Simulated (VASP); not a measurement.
Data:

```yaml
crystal:
  lattice:
    - [3.67538, 0.00000, 0.00000]
    - [-1.83769, 3.18297, 0.00000]
    - [0.00000, 0.00000, 12.33171]
  atoms:
    - { symbol: Sn, position: [0.33333, 0.66667, 0.62501] }
    - { symbol: Sn, position: [0.66667, 0.33333, 0.12501] }
    - { symbol: S, position: [0.66667, 0.33333, 0.74344] }
    - { symbol: S, position: [0.33333, 0.66667, 0.24344] }
    - { symbol: S, position: [0.00000, 0.00000, 0.00655] }
    - { symbol: S, position: [0.00000, 0.00000, 0.50655] }
```

Calculation: r2SCAN meta-GGA, VASP's PBE PAW potentials (set 64) (plane waves; VASP). Run with 400 eV cut-off, 8×8×2 Γ-centred mesh, tetrahedra with Blöchl corrections, potentials Sn_d S.

The path is coarsely sampled, so an indirect gap can come out somewhat too large. Unless said otherwise, spin-orbit coupling is left out, though it shifts the bands of the heavy elements here.

Question: What does the run give for the energy per atom (σ→0), band gap (over mesh and band path) with the smallest direct gap where there is one?

Answer: 
- band gap (over mesh and band path): 1.73 eV
- smallest direct gap (over mesh and band path): 1.96 eV
- energy per atom (σ→0): -14.077 eV/atom

Total energies compare only between runs with the same potentials, cut-off and functional.

The structure comes from a computed database's SnS2 entry (P6_3mc); how it stands against other phases isn't given here. It was relaxed first.
